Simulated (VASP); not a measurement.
# NaSr8Hf8O24 (a cell with a defect) in VASP: single point with PBEsol

Aim: the single point of NaSr8Hf8O24 (a cell with a defect) with PBEsol.

All numbers are computed with VASP 6.6.1; they aren't measurements. Logs are shortened: lines on timing, memory, paths and dates and some standing lists are left out, and cuts for length are marked.

## 1. The cell of the first run

The cell holds a defect, 41 atoms: a = 8.211 Å, b = 8.211 Å, c = 8.211 Å, α = 90.00°, β = 90.00°, γ = 90.00°.

## 2. Single point, PBEsol

The input, INCAR:

```
PREC = Accurate
ENCUT = 520
EDIFF = 1E-6
ISMEAR = -1
SIGMA = 0.05
LREAL = Auto
LASPH = T
NELM = 120
ALGO = Normal
ISIF = 2
LWAVE = F
LCHARG = T
GGA = PS
LELF = T
LVHAR = T
NBANDS = 182
NELECT = 310.0
ISYM = 0
GGA_COMPAT = F
```

The input, KPOINTS:

```
Automatic mesh
0
Gamma
  1 1 1
  0.25 0.25 0.25
```

The input, POSCAR:

```
NaSr8Hf8O24
1.0
    8.2111320000      0.0000000000      0.0000000000
    0.0000000000      8.2111320000      0.0000000000
    0.0000000000      0.0000000000      8.2111320000
Sr Hf O Na
8 8 24 1
Direct
    0.0230220000      0.0184200000      0.9995620000
    0.9758180000      0.9887310000      0.5000220000
    0.0097790000      0.5127680000      0.9994040000
    0.9754750000      0.4693060000      0.4999220000
    0.5037600000      0.0110070000      0.9999630000
    0.4849750000      0.9844000000      0.4998420000
    0.4986180000      0.5080680000      0.0000050000
    0.5866560000      0.4927670000      0.4997730000
    0.2516620000      0.2553560000      0.2490150000
    0.2518530000      0.2553400000      0.7504600000
    0.2428720000      0.7586410000      0.2454840000
    0.2431130000      0.7584360000      0.7539860000
    0.7521890000      0.2384540000      0.2444950000
    0.7521200000      0.2385210000      0.7552710000
    0.7463870000      0.7495000000      0.2455190000
    0.7462840000      0.7493990000      0.7541580000
    0.2182470000      0.2745760000      0.9999640000
    0.2886490000      0.2562980000      0.4999100000
    0.2803330000      0.7298480000      0.9998030000
    0.2092180000      0.7888530000      0.4997400000
    0.7810130000      0.2085940000      0.9999930000
    0.7442860000      0.2543480000      0.4999790000
    0.6939590000      0.7527240000      0.9996400000
    0.7869210000      0.7254220000      0.4994770000
    0.0017860000      0.2060830000      0.2773400000
    0.0016450000      0.2075530000      0.7227030000
    0.9924270000      0.7904730000      0.2071300000
    0.9925550000      0.7888420000      0.7923300000
    0.5026820000      0.2855700000      0.2180180000
    0.5026210000      0.2847290000      0.7820970000
    0.4910860000      0.7062090000      0.2948440000
    0.4912130000      0.7067610000      0.7040350000
    0.2865530000      0.0043370000      0.2239240000
    0.2852210000      0.0043730000      0.7759300000
    0.1923590000      0.5047060000      0.2609540000
    0.1938800000      0.5046670000      0.7385600000
    0.7021210000      0.9932600000      0.2737410000
    0.7034960000      0.9929820000      0.7256050000
    0.7810040000      0.4938410000      0.2414110000
    0.7797890000      0.4935910000      0.7582550000
    0.2965700000      0.5357060000      0.4994750000
```

Potentials or basis: VASP PAW PBE potentials, release 64 (Sr_sv, Hf_pv, O, Na_pv).

Command:

```
> cat potpaw_PBE.64/Sr_sv/POTCAR potpaw_PBE.64/Hf_pv/POTCAR potpaw_PBE.64/O/POTCAR potpaw_PBE.64/Na_pv/POTCAR > POTCAR
> mpirun -np 1 vasp_std > vasp.out
```

OUTCAR:

```text
PREC = Accurate
   ENCUT = 520
   EDIFF = 1E-6
   ISMEAR = -1
   LREAL = Auto
   LASPH = T
   NELM = 120
   ISIF = 2
   GGA = PS
   NELECT = 310.0
   ISYM = 0

 ion  position               nearest neighbor table
   1  0.023  0.018  1.000-  21 2.53  27 2.54  28 2.55  17 2.64  25 2.76  26 2.76  34 2.83  33 2.84
                            19 3.17  10 3.39   9 3.39  11 3.45  12 3.45  38 3.46  37 3.47  23 3.47
   2  0.976  0.989  0.500-  20 2.52  25 2.56  26 2.57  24 2.66  22 2.89  38 2.90  27 2.91  28 2.91
                            37 2.92  18 3.38  34 3.41  33 3.42  16 3.43  15 3.43  14 3.46  13 3.46
   3  0.010  0.513  0.999-  17 2.60  35 2.62  36 2.62  39 2.74  40 2.74  28 2.84  19 2.85  27 2.85
                            21 3.13  23 3.26  26 3.38  25 3.40  12 3.44  11 3.44  16 3.54  15 3.54
   4  0.975  0.469  0.500-  22 2.59  24 2.61  39 2.66  35 2.67  40 2.67  36 2.67  41 2.69  26 2.83
                            25 2.84  18 3.11   8 3.20  20 3.25  14 3.37  13 3.37  10 3.53   9 3.53
   5  0.504  0.011  1.000-  33 2.56  34 2.57  23 2.63  37 2.78  38 2.79  21 2.80  30 2.87  29 2.88
                            19 2.95  17 3.19  13 3.42  14 3.42  31 3.48  32 3.49   9 3.53  10 3.54
   6  0.485  0.984  0.500-  37 2.58  38 2.58  18 2.75  20 2.78  33 2.80  34 2.80  32 2.83  31 2.84
                            22 3.07  24 3.27  30 3.39  29 3.39  12 3.43  11 3.43  16 3.56  15 3.56
   7  0.499  0.508  0.000-  19 2.56  29 2.56  30 2.56  23 2.57  31 2.92  32 2.93  17 3.00  40 3.05
                            39 3.05  36 3.30  35 3.30  21 3.38  15 3.48  16 3.48   9 3.55  10 3.55
   8  0.587  0.493  0.500-  22 2.35  41 2.41  24 2.52  32 2.55  31 2.55  40 2.65  39 2.65  29 2.95
                            30 2.96  18 3.12   4 3.20  16 3.24  15 3.24  13 3.26  14 3.26  10 3.95
   9  0.252  0.255  0.249-  17 2.07  18 2.08  33 2.09  29 2.09  25 2.10  35 2.11  41 3.11   1 3.39
                             4 3.53   5 3.53   7 3.55   3 3.55   6 3.59   2 3.76   8 3.95
  10  0.252  0.255  0.750-  17 2.07  18 2.08  34 2.09  30 2.09  26 2.10  36 2.10  41 3.11   1 3.39
                             4 3.53   5 3.54   3 3.55   7 3.55   6 3.58   2 3.76   8 3.95
  11  0.243  0.759  0.245-  19 2.05  33 2.06  27 2.10  20 2.12  31 2.12  35 2.13  41 2.81   6 3.43
                             3 3.44   1 3.45   7 3.56   2 3.57   5 3.60   4 3.85   8 4.13
  12  0.243  0.758  0.754-  19 2.05  34 2.06  28 2.10  20 2.12  32 2.12  36 2.13  41 2.81   6 3.43
                             3 3.44   1 3.45   7 3.56   2 3.57   5 3.60   4 3.85   8 4.13
  13  0.752  0.238  0.244-  21 2.04  37 2.07  25 2.08  29 2.10  22 2.10  39 2.11   8 3.26   4 3.37
                             5 3.42   2 3.46   1 3.50   7 3.64   6 3.68   3 3.69
  14  0.752  0.239  0.755-  21 2.04  38 2.07  26 2.08  30 2.10  22 2.10  40 2.11   8 3.26   4 3.37
                             5 3.42   2 3.46   1 3.50   7 3.64   6 3.68   3 3.68
  15  0.746  0.749  0.246-  37 2.05  23 2.06  27 2.07  39 2.12  24 2.12  31 2.16   8 3.24   2 3.43
                             7 3.48   3 3.54   5 3.56   6 3.56   4 3.63   1 3.76
  16  0.746  0.749  0.754-  38 2.04  23 2.06  28 2.07  40 2.12  24 2.13  32 2.16   8 3.24   2 3.43
                             7 3.48   3 3.54   5 3.56   6 3.56   4 3.63   1 3.76
  17  0.218  0.275  1.000-   9 2.07  10 2.07   3 2.60   1 2.64   7 3.00   5 3.19
  18  0.289  0.256  0.500-  10 2.08   9 2.08  41 2.30   6 2.75   4 3.11   8 3.12   2 3.38
  19  0.280  0.730  1.000-  11 2.05  12 2.05   7 2.56   3 2.85   5 2.95   1 3.17
  20  0.209  0.789  0.500-  11 2.12  12 2.12  41 2.20   2 2.52   6 2.78   4 3.25
  21  0.781  0.209  1.000-  13 2.04  14 2.04   1 2.53   5 2.80   3 3.13   7 3.38
  22  0.744  0.254  0.500-  14 2.10  13 2.10   8 2.35   4 2.59   2 2.89   6 3.07
  23  0.694  0.753  1.000-  16 2.06  15 2.06   7 2.57   5 2.63   3 3.26   1 3.47
  24  0.787  0.725  0.499-  15 2.12  16 2.13   8 2.52   4 2.61   2 2.66   6 3.27
  25  0.002  0.206  0.277-  13 2.08   9 2.10   2 2.56   1 2.76   4 2.84   3 3.40
  26  0.002  0.208  0.723-  14 2.08  10 2.10   2 2.57   1 2.76   4 2.83   3 3.38
  27  0.992  0.790  0.207-  15 2.07  11 2.10   1 2.54   3 2.85   2 2.91
  28  0.993  0.789  0.792-  16 2.07  12 2.10   1 2.55   3 2.84   2 2.91
  29  0.503  0.286  0.218-   9 2.09  13 2.10   7 2.56   5 2.88   8 2.95   6 3.39
  30  0.503  0.285  0.782-  10 2.09  14 2.10   7 2.56   5 2.87   8 2.96   6 3.39
  31  0.491  0.706  0.295-  11 2.12  15 2.16   8 2.55   6 2.84   7 2.92   5 3.48
  32  0.491  0.707  0.704-  12 2.12  16 2.16   8 2.55   6 2.83   7 2.93   5 3.49
  33  0.287  0.004  0.224-  11 2.06   9 2.09   5 2.56   6 2.80   1 2.84   2 3.42
  34  0.285  0.004  0.776-  12 2.06  10 2.09   5 2.57   6 2.80   1 2.83   2 3.41
  35  0.192  0.505  0.261-   9 2.11  11 2.13  41 2.15   3 2.62   4 2.67   7 3.30
  36  0.194  0.505  0.739-  10 2.10  12 2.13  41 2.15   3 2.62   4 2.67   7 3.30
  37  0.702  0.993  0.274-  15 2.05  13 2.07   6 2.58   5 2.78   2 2.92   1 3.47
  38  0.703  0.993  0.726-  16 2.04  14 2.07   6 2.58   5 2.79   2 2.90   1 3.46
  39  0.781  0.494  0.241-  13 2.11  15 2.12   8 2.65   4 2.66   3 2.74   7 3.05
  40  0.780  0.494  0.758-  14 2.11  16 2.12   8 2.65   4 2.67   3 2.74   7 3.05
  41  0.297  0.536  0.499-  36 2.15  35 2.15  20 2.20  18 2.30   8 2.41   4 2.69  11 2.81  12 2.81
                             9 3.11  10 3.11

IMPORTANT INFORMATION: All symmetrisations will be switched off!
NOSYMM: (Re-)initialisation of all symmetry stuff for point group C_1.

----------------------------------------------------------------------------------------

                                     Primitive cell

  volume of cell :     553.6166

  direct lattice vectors                    reciprocal lattice vectors
[... 123 lines left out ...]
 -0.250000  0.250000  0.250000      2.000000
 -0.250000 -0.250000  0.250000      2.000000
  0.250000 -0.250000  0.250000      2.000000
   k-points           NKPTS =      4   k-points in BZ     NKDIM =      4   number of bands    NBANDS=    182
   number of dos      NEDOS =    301   number of ions     NIONS =     41
   total plane-waves  NPLWV = 262144
   dimension x,y,z NGX =    64 NGY =   64 NGZ =   64
   dimension x,y,z NGXF=   128 NGYF=  128 NGZF=  128
   ions per type =               8   8  24   1
   NGX,Y,Z   is equivalent  to a cutoff of  12.96, 12.96, 12.96 a.u.
   NGXF,Y,Z  is equivalent  to a cutoff of  25.92, 25.92, 25.92 a.u.
 SYSTEM =  unknown system
   PREC   = accura    normal or accurate (medium, high low for compatibility)
   ISTART =      0    job   : 0-new  1-cont  2-samecut
   ICHARG =      2    charge: 1-file 2-atom 10-const
   ISPIN  =      1    spin polarized calculation?
   LNONCOLLINEAR =      F non collinear calculations
   LSORBIT =      F    spin-orbit coupling
   LASPH  =      T    aspherical Exc in radial PAW
   ENCUT  =  520.0 eV  38.22 Ry    6.18 a.u.  15.27 15.27 15.27*2*pi/ulx,y,z
   NELM   =    120;   NELMIN=  2; NELMDL= -5     # of ELM steps
   EDIFF  = 0.1E-05   stopping-criterion for ELM
   LREAL  =      T    real-space projection
   EDIFFG = 0.1E-04   stopping-criterion for IOM
   NSW    =      0    number of steps for IOM
   IBRION =     -1    ionic relax: 0-MD 1-quasi-New 2-CG
   NFREE  =      0    steps in history (QN), initial steepest desc. (CG)
   ISIF   =      2    stress and relaxation
   ISYM   =      0    0-nonsym 1-usesym 2-fastsym
   POTIM  = 0.5000    time-step for ionic-motion
   TEBEG  =    0.0;   TEEND  =   0.0 temperature during run
   PSTRESS=    0.0 pullay stress
   NELECT =     310.0000    total number of electrons
   NUPDOWN=      -1.0000    fix difference up-down
   EMIN   =  10.00;   EMAX   =-10.00  energy-range for DOS
   EFERMI =   0.00;   METHOD = LEGACY
   ISMEAR =    -1;   SIGMA  =   0.05  broadening in eV -4-tet -1-fermi 0-gaus
   EFERMI_NEDOS =   21; number of points for ismear=-14 and -15
   IALGO  =     38    algorithm
   IMIX   =      4    mixing-type and parameters
     AMIX     =   0.40;   BMIX     =  1.00
     AMIX_MAG =   1.60;   BMIX_MAG =  1.00
  volume/ion in A,a.u.               =      13.50        91.12
  Fermi-wavevector in a.u.,A,eV,Ry     =   1.349353  2.549908 24.772869  1.820754
  Thomas-Fermi vector in A             =   2.476947
   LORBIT       =      0    0 simple, 1 ext, 2 COOP (PROOUT), +10 PAW based schemes
   GGA     = PS    functional components
   LHFCALC =     F    Hartree Fock is set to
   AEXX    =    0.0000 exact exchange contribution
   IVDW    =     0    specifies the selected vdW correction
   LEPSILON=     F    determine dielectric tensor
   LRPA    =     F    only Hartree local field effects (RPA)
 non-spin polarized calculation
  energy-cutoff  :      520.00
  volume of cell :      553.62
 maximum number of plane-waves:     14868
 NGX is ok and might be reduce to    64
   NGX = 31   NGY = 31   NGZ = 31

 number of electron     310.0000023 magnetization

 Free energy of the ion-electron system (eV)
  ---------------------------------------------------
  ext. energy  EPLUGINS =         0.00000000
  ---------------------------------------------------
  free energy    TOTEN  =      -366.10150364 eV

  energy without entropy =     -366.10150364  energy(sigma->0) =     -366.10150364

 E-fermi :   3.2482     XC(G=0): -11.0551

 val. band max:        2.0086537589   @ k =  -0.2500  -0.2500   0.2500
 cond. band min:       6.5844592773   @ k =   0.2500  -0.2500   0.2500
 fundamental gap:      4.5758055184
 Fermi energy:         3.2482038231

 k-point     1 :       0.2500    0.2500    0.2500
  band No.  band energies     occupation
      1     -30.4195      2.00000
      2     -30.3083      2.00000
      3     -30.1876      2.00000
      4     -30.1699      2.00000
      5     -30.1623      2.00000
      6     -30.0781      2.00000
[... 669 lines left out ...]
    166       7.8945      0.00000
    167       7.9342      0.00000
 [bands above 167 left out]

------------------------ aborting loop because EDIFF is reached ----------------------------------------

  FORCE on cell =-STRESS in cart. coord.  units (eV):
  Direction    XX          YY          ZZ          XY          YZ          ZX
  --------------------------------------------------------------------------------------
  -------------------------------------------------------------------------------------
  Total      -13.9798205    -16.5275481    -13.9362934     -0.8971461     -0.0047436      0.0008781
  in kB      -40.4578758    -47.8310496    -40.3319075     -2.5963584     -0.0137281      0.0025413
  external PRESSURE =     -42.8736109 kB  Pullay stress =       0.0000000 kB

 VOLUME and BASIS-vectors are now :
 -----------------------------------------------------------------------------
  energy-cutoff  :      520.00
  volume of cell :      553.62
      direct lattice vectors                 reciprocal lattice vectors
     8.211132000  0.000000000  0.000000000     0.121785888  0.000000000  0.000000000
     0.000000000  8.211132000  0.000000000     0.000000000  0.121785888  0.000000000
     0.000000000  0.000000000  8.211132000     0.000000000  0.000000000  0.121785888

 POSITION                                       TOTAL-FORCE (eV/Angst)
 -----------------------------------------------------------------------------------
      0.18904      0.15125      8.20754         0.013706     -0.015343     -0.000229
      8.01257      8.11860      4.10575        -0.010785      0.003406      0.000308
      0.08030      4.21041      8.20624        -0.030927      0.005432      0.009593
      8.00975      3.85353      4.10493         0.039228      0.003000     -0.001985
      4.13644      0.09038      8.21083        -0.002128      0.010028     -0.001693
      3.98219      8.08304      4.10427         0.004963      0.002503     -0.006332
[... 33 lines left out ...]
      6.40295      4.05294      6.22613        -0.016507      0.020391      0.002899
      2.43518      4.39875      4.10126         0.006946      0.009113     -0.004221
 -----------------------------------------------------------------------------------
    total drift:                               -0.012078     -0.019243      0.002356

  FREE ENERGIE OF THE ION-ELECTRON SYSTEM (eV)
  ---------------------------------------------------
  free  energy   TOTEN  =      -366.1015036391 eV

  energy  without entropy=     -366.1015036390  energy(sigma->0) =     -366.10150364
```

Wall time 14 min (1 thread of Oxide Virtual Turin-like, shared host); peak memory 0.7 GiB.

What came out:

```yaml
Free_energy: -366.1015 eV
Largest_force: 0.108 eV/Å
```

Forces on the atoms (eV/Å):
```
Sr   0.014 -0.015  0.000
Sr  -0.011  0.003  0.000
Sr  -0.031  0.005  0.010
Sr   0.039  0.003 -0.002
Sr  -0.002  0.010 -0.002
Sr   0.005  0.003 -0.006
Sr   0.008 -0.007 -0.004
Sr  -0.047 -0.016 -0.005
Hf  -0.006 -0.014 -0.010
Hf  -0.005 -0.004  0.035
Hf  -0.014 -0.014 -0.010
Hf  -0.014 -0.011  0.010
Hf  -0.006 -0.004  0.029
Hf  -0.014 -0.013 -0.015
Hf  -0.009 -0.002 -0.001
Hf  -0.007 -0.018 -0.022
O    0.057 -0.025 -0.011
O   -0.056 -0.016 -0.013
O   -0.052  0.045 -0.004
O    0.036 -0.037  0.001
O   -0.043  0.061 -0.014
O    0.029 -0.069 -0.015
O    0.090  0.008  0.013
O   -0.046  0.044  0.026
O   -0.004  0.072 -0.043
O    0.008  0.045  0.034
O   -0.006 -0.056  0.056
O   -0.010 -0.037 -0.050
O   -0.010 -0.048  0.062
O   -0.006 -0.055 -0.057
O   -0.004  0.062 -0.067
O   -0.004  0.072  0.081
O   -0.071  0.002  0.050
O   -0.047 -0.010 -0.051
O    0.084  0.000 -0.034
O    0.055  0.000  0.042
O    0.088 -0.004 -0.055
O    0.066  0.022  0.054
O   -0.044 -0.010 -0.008
O   -0.017  0.020  0.003
Na   0.007  0.009 -0.004
```

Caveat: the cell carries a net charge on a neutralising background, which shifts energy and pressure; the cell is charged against a uniform background, so pressure and absolute levels hang on convention; the PAW data sets were made with another functional, which shifts forces and pressure a little; spin-orbit coupling is left out, which moves the levels of the heavy elements.
